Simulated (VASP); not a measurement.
# Si (a cell with a defect) in VASP: a series of runs

Runs on Si (a cell with a defect). Level: LDA. Tasks: single point.

All numbers are computed with VASP 6.6.1; they aren't measurements. Logs are shortened: lines on timing, memory, paths and dates and some standing lists are left out, and cuts for length are marked.

**1. The cell of the first run**

The cell holds a defect, 17 atoms: a = 7.679 Å, b = 7.679 Å, c = 7.679 Å, α = 60.00°, β = 60.00°, γ = 60.00°.

**2. Single point, LDA**

File INCAR:

```
SYSTEM = Si
PREC     = Accurate       ! precision mode
ENCUT    = 520            ! plane-wave cutoff, eV
EDIFF    = 1E-6           ! SCF threshold, eV
ISMEAR   = -1             ! smearing method
SIGMA    = 0.02           ! smearing width, eV
LREAL    = Auto         
LASPH    = .TRUE.         ! aspherical terms in the spheres
NELM     = 100            ! most SCF steps
ALGO     = Normal         ! electronic algorithm
ISIF     = 2              ! what is computed and relaxed
LWAVE    = .FALSE.        ! write WAVECAR
LCHARG   = .FALSE.        ! write CHGCAR
GGA      = CA             ! functional
NBANDS   = 48             ! bands
```

File KPOINTS:

```
regular mesh
0
G
  2 2 2
  0 0 0
```

File POSCAR:

```
Si
1.0
    0.0000000000      5.4300000000      5.4300000000
    5.4300000000      0.0000000000      5.4300000000
    5.4300000000      5.4300000000      0.0000000000
Si
17
Direct
   -0.0035930939     -0.0028155617     -0.0047072744
    0.1394477901      0.1401798343      0.0805879374
    0.0148264273      0.0155669429      0.4544647330
    0.1175260589      0.1183164825      0.6172557090
   -0.0035460405      0.5115152855     -0.0047403315
    0.1157661142      0.6255476980      0.1335517495
   -0.0170499079      0.5062298343      0.5050178637
    0.1175672192      0.6473259669      0.6172233886
    0.5107785451     -0.0028056169     -0.0047034070
    0.6247767956      0.1165633517      0.1335596685
    0.5054655617     -0.0162813996      0.5050243094
    0.6465920810      0.1183152855      0.6172539595
    0.4893957643      0.4901839779      0.0307114180
    0.6248175875      0.6255577348      0.1335422652
    0.5054912523      0.5062468692      0.5050094843
    0.6141873849      0.6149452118      0.6563781768
    0.2734593002      0.2741710866      0.6786232044
```

Potentials or basis: VASP PAW LDA potentials, release 64 (Si).

Launch:

```console
$ cat potpaw_LDA.64/Si/POTCAR > POTCAR
$ mpirun -np 1 vasp_std > vasp.out
```

OUTCAR:

```text
SYSTEM = Si
   PREC = Accurate
   ENCUT = 520
   EDIFF = 1E-6
   ISMEAR = -1
   LREAL = Auto
   LASPH = .TRUE.
   NELM = 100
   ISIF = 2
   GGA = CA

 ion  position               nearest neighbor table
   1  0.996  0.997  0.995-  10 2.33   6 2.33   2 2.34   4 2.37  17 3.02
   2  0.139  0.140  0.081-   9 2.34   1 2.34   5 2.34   3 2.34  17 2.52
   3  0.015  0.016  0.454-  12 2.32   8 2.32   4 2.32   2 2.34
   4  0.118  0.118  0.617-   3 2.32   1 2.37  17 2.38   7 2.44  11 2.44
   5  0.996  0.512  0.995-  14 2.33   6 2.33   2 2.34   8 2.37  17 3.02
   6  0.116  0.626  0.134-   7 2.33   1 2.33   5 2.33  13 2.35
   7  0.983  0.506  0.505-  16 2.32   6 2.33   4 2.44   8 2.44  17 2.56
   8  0.118  0.647  0.617-   3 2.32   5 2.37  17 2.38   7 2.44  15 2.44
   9  0.511  0.997  0.995-  10 2.33  14 2.33   2 2.34  12 2.37  17 3.02
  10  0.625  0.117  0.134-  11 2.33   9 2.33   1 2.33  13 2.35
  11  0.505  0.984  0.505-  16 2.32  10 2.33   4 2.44  12 2.44  17 2.56
  12  0.647  0.118  0.617-   3 2.32   9 2.37  17 2.38  15 2.44  11 2.44
  13  0.489  0.490  0.031-  10 2.35  16 2.35  14 2.35   6 2.35
  14  0.625  0.626  0.134-  15 2.33   9 2.33   5 2.33  13 2.35
  15  0.505  0.506  0.505-  16 2.32  14 2.33   8 2.44  12 2.44  17 2.56
  16  0.614  0.615  0.656-   7 2.32  15 2.32  11 2.32  13 2.35
  17  0.273  0.274  0.679-  12 2.38   8 2.38   4 2.38   2 2.52  11 2.56  15 2.56   7 2.56   5 3.02
                             9 3.02   1 3.02

  LATTYP: Found a face centered cubic cell.
 ALAT       =    10.8600000000

  Lattice vectors:

 A1 = (   0.0000000000,   5.4300000000,   5.4300000000)
 A2 = (   5.4300000000,   0.0000000000,   5.4300000000)
 A3 = (   5.4300000000,   5.4300000000,   0.0000000000)

Analysis of symmetry for initial positions (statically):
=====================================================================
 Subroutine PRICEL returns:
 Original cell was already a primitive cell.

 Routine SETGRP: Setting up the symmetry group for a
 face centered cubic supercell.

 Subroutine GETGRP returns: Found  1 space group operations
 (whereof  1 operations were pure point group operations)
 out of a pool of 48 trial point group operations.

The static configuration has the point symmetry C_1 .

Analysis of symmetry for dynamics (positions and initial velocities):
=====================================================================
 Subroutine PRICEL returns:
 Original cell was already a primitive cell.

 Routine SETGRP: Setting up the symmetry group for a
[... 124 lines left out ...]
   NFREE  =      0    steps in history (QN), initial steepest desc. (CG)
   ISIF   =      2    stress and relaxation
   ISYM   =      2    0-nonsym 1-usesym 2-fastsym
   POTIM  = 0.5000    time-step for ionic-motion
   TEBEG  =    0.0;   TEEND  =   0.0 temperature during run
   PSTRESS=    0.0 pullay stress
   NELECT =      68.0000    total number of electrons
   NUPDOWN=      -1.0000    fix difference up-down
   EMIN   =  10.00;   EMAX   =-10.00  energy-range for DOS
   EFERMI =   0.00;   METHOD = LEGACY
   ISMEAR =    -1;   SIGMA  =   0.02  broadening in eV -4-tet -1-fermi 0-gaus
   EFERMI_NEDOS =   21; number of points for ismear=-14 and -15
   IALGO  =     38    algorithm
   IMIX   =      4    mixing-type and parameters
     AMIX     =   0.40;   BMIX     =  1.00
     AMIX_MAG =   1.60;   BMIX_MAG =  1.00
  volume/ion in A,a.u.               =      18.84       127.11
  Fermi-wavevector in a.u.,A,eV,Ry     =   0.976715  1.845724 12.979587  0.953973
  Thomas-Fermi vector in A             =   2.107356
   LORBIT       =      0    0 simple, 1 ext, 2 COOP (PROOUT), +10 PAW based schemes
   GGA     = CA    functional components
   LHFCALC =     F    Hartree Fock is set to
   AEXX    =    0.0000 exact exchange contribution
   IVDW    =     0    specifies the selected vdW correction
   LEPSILON=     F    determine dielectric tensor
   LRPA    =     F    only Hartree local field effects (RPA)
 non-spin polarized calculation
  energy-cutoff  :      520.00
  volume of cell :      320.21
 maximum number of plane-waves:      8646
 NGX is ok and might be reduce to    60
   NGX = 29   NGY = 29   NGZ = 29

 number of electron      68.0000000 magnetization

 Free energy of the ion-electron system (eV)
  ---------------------------------------------------
  ext. energy  EPLUGINS =         0.00000000
  ---------------------------------------------------
  free energy    TOTEN  =       -97.37238136 eV

  energy without entropy =      -97.36190630  energy(sigma->0) =      -97.36714383

 E-fermi :   6.7415     XC(G=0):  -9.8575

 val. band max:        6.6520854244   @ k =   0.0000   0.0000   0.0000
 cond. band min:       6.7548746797   @ k =   0.5000   0.0000   0.5000
 fundamental gap:      0.1027892554
 Fermi energy:         6.7415261975

 k-point     1 :       0.0000    0.0000    0.0000
  band No.  band energies     occupation
      1      -6.3259      2.00000
      2      -3.8842      2.00000
      3      -3.6727      2.00000
      4      -3.6727      2.00000
      5      -3.5270      2.00000
      6      -2.7467      2.00000
[... 381 lines left out ...]
     45      10.0582      0.00000
     46      10.2838      0.00000
 [bands above 46 left out]

------------------------ aborting loop because EDIFF is reached ----------------------------------------

  FORCE on cell =-STRESS in cart. coord.  units (eV):
  Direction    XX          YY          ZZ          XY          YZ          ZX
  --------------------------------------------------------------------------------------
  -------------------------------------------------------------------------------------
  Total        2.6735687      2.6728755      2.6719364     -0.9536587      0.9521411      0.9533986
  in kB       13.3774224     13.3739539     13.3692553     -4.7717105      4.7641170      4.7704090
  external PRESSURE =      13.3735439 kB  Pullay stress =       0.0000000 kB

 VOLUME and BASIS-vectors are now :
 -----------------------------------------------------------------------------
  energy-cutoff  :      520.00
  volume of cell :      320.21
      direct lattice vectors                 reciprocal lattice vectors
     0.000000000  5.430000000  5.430000000    -0.092081031  0.092081031  0.092081031
     5.430000000  0.000000000  5.430000000     0.092081031 -0.092081031  0.092081031
     5.430000000  5.430000000  0.000000000     0.092081031  0.092081031 -0.092081031

 POSITION                                       TOTAL-FORCE (eV/Angst)
 -----------------------------------------------------------------------------------
     10.81915     10.81493     10.82520         0.004732      0.005171      0.019327
      1.19877      1.19479      1.51838         0.037244      0.037267     -0.037166
      2.55227      2.54825      0.16504         0.027443      0.027925     -0.027269
      3.99416      3.98986      1.28062        -0.007036     -0.006211      0.055709
      8.18179     10.81501      8.18827        -0.019650      0.004588     -0.004862
      4.12191      1.35380      4.02533        -0.035292     -0.028538      0.035248
[... 9 lines left out ...]
      6.90329      6.89917      6.67419        -0.049382     -0.049260      0.048867
      5.17367      5.16981      2.97363         0.300896      0.300699     -0.300696
 -----------------------------------------------------------------------------------
    total drift:                                0.002642      0.003727     -0.003130

  FREE ENERGIE OF THE ION-ELECTRON SYSTEM (eV)
  ---------------------------------------------------
  free  energy   TOTEN  =       -97.3723813630 eV

  energy  without entropy=      -97.3619063031  energy(sigma->0) =      -97.36714383
```

Wall time 4.9 min (1 thread of Intel Xeon 8259CL, shared host); peak memory 0.38 GiB.

Results:

* Free energy: -97.3724 eV
* Pressure: 1.3 GPa
* Largest force: 0.521 eV/Å
* Band gap on the k mesh: zero (bands 34 and 35 overlap by 0.10 eV)

Forces on the atoms (eV/Å):
```
Si   0.005  0.005  0.019
Si   0.037  0.037 -0.037
Si   0.027  0.028 -0.027
Si  -0.007 -0.006  0.056
Si  -0.020  0.005 -0.005
Si  -0.035 -0.029  0.035
Si  -0.035  0.005  0.034
Si  -0.056 -0.006  0.007
Si   0.005 -0.019 -0.005
Si  -0.027 -0.036  0.035
Si   0.006 -0.035  0.036
Si  -0.006 -0.056  0.007
Si  -0.075 -0.075  0.075
Si  -0.035 -0.036  0.028
Si  -0.036 -0.034 -0.005
Si  -0.049 -0.049  0.049
Si   0.301  0.301 -0.301
```

Caveat: the k points lie up to 0.50 Å⁻¹ apart.

**3. Single point, LDA**

File INCAR:

```
SYSTEM = Si
ALGO = Normal
EDIFF = 1E-7
ENCUT = 520
ISIF = 2
ISMEAR = -1
LASPH = .TRUE.
LCHARG = .FALSE.
LREAL = Auto
LWAVE = .FALSE.
NBANDS = 48
NELM = 80
PREC = Accurate
SIGMA = 0.02
```

File KPOINTS:

```
k-points
0
G
  2 2 2
  0 0 0
```

File POSCAR:

```
Si
1.0
    0.0000000000      5.4300000000      5.4300000000
    5.4300000000      0.0000000000      5.4300000000
    5.4300000000      5.4300000000      0.0000000000
Si
17
Direct
   -0.0003049724     -0.0000141805     -0.0090541436
    0.1351563536      0.1354569061      0.0936410681
    0.0103724678      0.0106862799      0.4679807551
    0.1189807551      0.1193072744      0.6194800184
   -0.0002707182      0.5090795580     -0.0090605893
    0.1137959484      0.6283561694      0.1292211786
   -0.0220425414      0.5072659300      0.5072314917
    0.1190047882      0.6419504604      0.6194760589
    0.5087755985      0.0000188766     -0.0090420810
    0.6280665746      0.1140772560      0.1292317680
    0.5069476980     -0.0217399632      0.5072482505
    0.6416359116      0.1193189687      0.6194931860
    0.4850986188      0.4853789134      0.0439345304
    0.6281056169      0.6283956722      0.1292105893
    0.5069802026      0.5073015654      0.5072262431
    0.6097151934      0.6100212707      0.6700142726
    0.3509981584      0.3512874770      0.4461898711
```

Potentials or basis: VASP PAW LDA potentials, release 64 (Si).

Launch:

```console
$ cat potpaw_LDA.64/Si/POTCAR > POTCAR
$ mpirun -np 1 vasp_std > vasp.out
```

Wall time 5.4 min (1 thread of Intel Xeon 8259CL, shared host); peak memory 0.38 GiB.

Results (log left out):

```yaml
Free_energy: -97.3710 eV
Pressure: 1.3 GPa
Largest_force: 0.524 eV/Å
Band_gap_on_the_k_mesh: zero (bands 34 and 35 overlap by 0.10 eV)
```

Forces in eV/Å, atoms in the order of the input:
```
Si   0.035  0.036 -0.028
Si   0.073  0.074 -0.073
Si   0.050  0.049 -0.049
Si   0.037  0.037  0.006
Si   0.028  0.035 -0.035
Si  -0.005  0.019  0.005
Si   0.007  0.055 -0.007
Si  -0.007  0.036 -0.037
Si   0.035  0.028 -0.035
Si   0.019 -0.005  0.004
Si   0.056  0.006 -0.006
Si   0.036 -0.007 -0.037
Si  -0.038 -0.037  0.038
Si  -0.005 -0.005 -0.019
Si   0.006  0.006 -0.056
Si  -0.026 -0.026  0.026
Si  -0.303 -0.302  0.303
```

Stress tensor (GPa, compression positive):
```
 1.34 -0.48  0.48
-0.48  1.34  0.48
 0.48  0.48  1.34
```

Levels at points of the mesh, in eV from the Fermi level:
| k point | band 31 | band 32 | band 33 | band 34 | band 35 | band 36 | band 37 | band 38 |
| --- | --- | --- | --- | --- | --- | --- | --- | --- |
| (0.00, 0.00, 0.00) | -0.89 | -0.69 | -0.69 | -0.41 | -0.09 | -0.09 | 0.11 | 0.11 |
| (0.50, 0.00, 0.00) | -1.37 | -1.35 | -1.11 | -0.18 | 0.21 | 0.79 | 0.84 | 0.91 |
| (0.00, 0.50, 0.00) | -1.37 | -1.35 | -1.11 | -0.18 | 0.21 | 0.79 | 0.84 | 0.91 |
| (0.00, 0.00, 0.50) | -1.46 | -1.28 | -1.28 | -0.29 | 0.42 | 0.42 | 1.09 | 1.09 |
| (0.50, 0.50, 0.50) | -1.37 | -1.35 | -1.11 | -0.18 | 0.21 | 0.79 | 0.84 | 0.91 |
| (0.50, 0.50, 0.00) | -1.90 | -1.74 | -0.85 | 0.01 | 0.53 | 1.18 | 1.28 | 1.28 |
| (0.00, 0.50, 0.50) | -1.90 | -1.74 | -0.85 | 0.01 | 0.53 | 1.18 | 1.28 | 1.28 |
| (0.50, 0.00, 0.50) | -1.90 | -1.74 | -0.85 | 0.01 | 0.53 | 1.18 | 1.28 | 1.28 |

Caveat: the k points lie up to 0.50 Å⁻¹ apart.
